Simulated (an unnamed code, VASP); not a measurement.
# Cross-check of AlGaN2 between VASP and the unnamed code, part 3 of 3

One calculation is typed for both programs; each brings its own data sets. How far apart do they land? The cell is generated by rule, not measured, and may not be a known phase. The cell is taken from a series of runs on this material, whose earlier steps may have relaxed, scaled, displaced or heated it; both programs get it as it stands.

VASP 6.6.1 and the unnamed code.

So far: The starting structure; VASP: relaxation of cell and atoms, PBEsol, pair 1; the unnamed code: relaxation of cell and atoms, PBEsol, pair 1; Differences; the unnamed code: relaxation of cell and atoms, PBEsol, pair 2.

## Step 6: VASP: relaxation of cell and atoms, PBEsol, pair 2

Level of this step: PBEsol; plane waves and PAW (Ga_d, N, Al); invented cell (VASP).

The same cell, functional, mesh and smearing now go to VASP, with its own data sets.

Contents of INCAR:

```
SYSTEM = AlGaN2
PREC = Accurate
ENCUT = 600
EDIFF = 1E-07
NELM = 120
ISMEAR = 0
SIGMA = 0.02
LREAL = .FALSE.
ALGO = Normal
GGA = PS
NBANDS = 85
LORBIT = 11
LWAVE = .FALSE.
LCHARG = .FALSE.
ISIF = 3
IBRION = 2
NSW = 80
EDIFFG = -0.005
LASPH = .TRUE.
GGA_COMPAT = .FALSE.
NELMIN = 4
EFERMI = MIDGAP
KPAR = 4
```

Contents of POSCAR:

```
AlGaN2
1.0
    3.1500000000      0.0000000000      0.0000000000
   -1.5750000000      2.7279800000      0.0000000000
    0.0000000000      0.0000000000     25.4250000000
Ga N Al
5 10 5
Direct
    0.3333332722      0.6666665445      0.0000000000
    0.6666667278      0.3333334555      0.1000000000
    0.3333332722      0.6666665445      0.2000000000
    0.6666667278      0.3333334555      0.3000000000
    0.3333332722      0.6666665445      0.4000000000
    0.3333332722      0.6666665445      0.0756000000
    0.6666667278      0.3333334555      0.1756000000
    0.3333332722      0.6666665445      0.2756000000
    0.6666667278      0.3333334555      0.3756000000
    0.3333332722      0.6666665445      0.4756000000
    0.6666667278      0.3333334555      0.5756000000
    0.3333332722      0.6666665445      0.6756000000
    0.6666667278      0.3333334555      0.7756000000
    0.3333332722      0.6666665445      0.8756000000
    0.6666667278      0.3333334555      0.9756000000
    0.6666667278      0.3333334555      0.5000000000
    0.3333332722      0.6666665445      0.6000000000
    0.6666667278      0.3333334555      0.7000000000
    0.3333332722      0.6666665445      0.8000000000
    0.6666667278      0.3333334555      0.9000000000
```

Contents of KPOINTS:

```
Automatic mesh
0
Gamma
9 9 2
0 0 0
```

Potentials, in the order of the species: Ga_d, N and Al (PBE family, release 64).

Run with:

```
mpirun -np 4 vasp_std
```

Numbers of over 12 decimals in the logs are rounded to 6 here.

Log:

```text
[banner, memory and clock lines left out]
running    4 mpi-ranks, on    1 nodes
[...]
[... a notice as in an earlier step ...]

 [... a notice as in an earlier step ...]

 LDA part: xc-table for (Slater+PW92), standard interpolation
 POSCAR, INCAR and KPOINTS ok, starting setup
[...]
entering main loop
       N       E                     dE             d eps       ncg     rms          rms(c)
DAV:   1     0.176566191774E+04    0.17657E+04   -0.58197E+04  4837   0.255E+03
DAV:   2     0.331187306760E+03   -0.14345E+04   -0.13161E+04  4096   0.776E+02
DAV:   3    -0.114927961121E+03   -0.44612E+03   -0.41744E+03  5126   0.261E+02
DAV:   4    -0.160963377394E+03   -0.46035E+02   -0.45357E+02  4897   0.903E+01
[...]
DAV:  17    -0.143707651565E+03   -0.23125E-06   -0.22788E-06  5566   0.115E-02    0.185E-03
DAV:  18    -0.143707651726E+03   -0.16069E-06   -0.22017E-07  3300   0.577E-03    0.675E-04
DAV:  19    -0.143707651795E+03   -0.69593E-07   -0.82505E-08  2688   0.346E-03
   1 F= -.14370765E+03 E0= -.14370765E+03  d E =-.143708E+03
[... from here on, the cycles between the ionic steps are left out ...]
   8 F= -.14383348E+03 E0= -.14383348E+03  d E =-.179243E-01
   9 F= -.14384742E+03 E0= -.14384742E+03  d E =-.318628E-01
  10 F= -.14385978E+03 E0= -.14385978E+03  d E =-.123594E-01
  11 F= -.14386291E+03 E0= -.14386291E+03  d E =-.154900E-01
  12 F= -.14386324E+03 E0= -.14386324E+03  d E =-.334191E-03
  13 F= -.14386329E+03 E0= -.14386329E+03  d E =-.383546E-03
  14 F= -.14386331E+03 E0= -.14386331E+03  d E =-.181311E-04
  15 F= -.14386331E+03 E0= -.14386331E+03  d E =-.187841E-04
  16 F= -.14386331E+03 E0= -.14386331E+03  d E =-.334292E-05
 trial-energy change:   -0.000003  1 .order   -0.000003   -0.000005   -0.000001
 step:   0.9868(harm=  0.9868)  dis= 0.00016  next Energy=  -143.863314 (dE=-0.335E-05)
 reached required accuracy - stopping structural energy minimisation
```

From OUTCAR (step 6):

```text
  Total       -0.0104366     -0.0104366     -0.0107030     -0.0000000      0.0000000     -0.0000000
  in kB       -0.0766867     -0.0766867     -0.0786439     -0.0000000      0.0000000     -0.0000000
  external PRESSURE =      -0.0773391 kB  Pullay stress =       0.0000000 kB

 POSITION                                       TOTAL-FORCE (eV/Angst)
 -----------------------------------------------------------------------------------
     -0.00000      1.81668     25.31116         0.000000      0.000000     -0.000122
      1.57329      0.90834      2.48237        -0.000000      0.000000      0.001572
     -0.00000      1.81668      5.08494        -0.000000     -0.000000      0.001475
      1.57329      0.90834      7.68759         0.000000     -0.000000     -0.000517
     -0.00000      1.81668     10.29324         0.000000     -0.000000     -0.001114
     -0.00000      1.81668      1.83801        -0.000000     -0.000000      0.000951
      1.57329      0.90834      4.44017        -0.000000     -0.000000      0.000292
     -0.00000      1.81668      7.04293         0.000000     -0.000000      0.000184
      1.57329      0.90834      9.64545         0.000000      0.000000     -0.001949
     -0.00000      1.81668     12.25578        -0.000000     -0.000000     -0.000111
      1.57329      0.90834     14.72929         0.000000     -0.000000      0.000329
     -0.00000      1.81668     17.21111         0.000000     -0.000000      0.002538
      1.57329      0.90834     19.69319         0.000000     -0.000000     -0.000976
     -0.00000      1.81668     22.17522        -0.000000     -0.000000      0.000061
[...]
-----------------------------------------------------------------------------------
    total drift:                               -0.000001      0.000167      0.001430

  FREE ENERGIE OF THE ION-ELECTRON SYSTEM (eV)
  ---------------------------------------------------
  free  energy   TOTEN  =      -143.8633142150 eV

  energy  without entropy=     -143.8633142150  energy(sigma->0) =     -143.86331421

[... 2 parts as in an earlier step ...]

[... 2 further parts left out ...]
[key lines of the parts left out:]
E-fermi :   7.1673
```

## Step 7: Differences

The two programs side by side:

| quantity | unnamed code | VASP | difference |
| --- | --- | --- | --- |
| volume (Å³) | 218.36 | 218.05 | +0.14 % |
| edge a after relaxation, in the typed setting (Å) | 3.148 | 3.147 | +0.05 % |
| edge c after relaxation, in the typed setting (Å) | 25.441 | 25.430 | +0.04 % |

## Step 8: Outcome

```json
{"difference in volume (relaxation of cell and atoms, PBEsol, pair 1)": "0.15 %", "difference in volume (relaxation of cell and atoms, PBEsol, pair 2)": "0.14 %"}
```

In words: The difference in volume is 0.15 % (relaxation of cell and atoms, PBEsol, pair 1), within the 1.2 % picked in this series as the mark of a large difference, as far as the stopping tolerances let one tell. How closely two codes agree says nothing of how well the functional describes the real material.

[Lines on the potential files, build, host, timing and source positions are cut from VASP's logs without a mark.]

[Logs are printed without paths, hosts, clocks, repeated set-up lines and the standing remarks that a program may print on its own settings, such as how far it seeks lower states.]

[Hosts, paths, dates, database ids (printed as entryN), source tags and the programs' standing remarks are cut or masked in the printed files.]

[VASP runs that did not converge can be left out without a line of their own.]
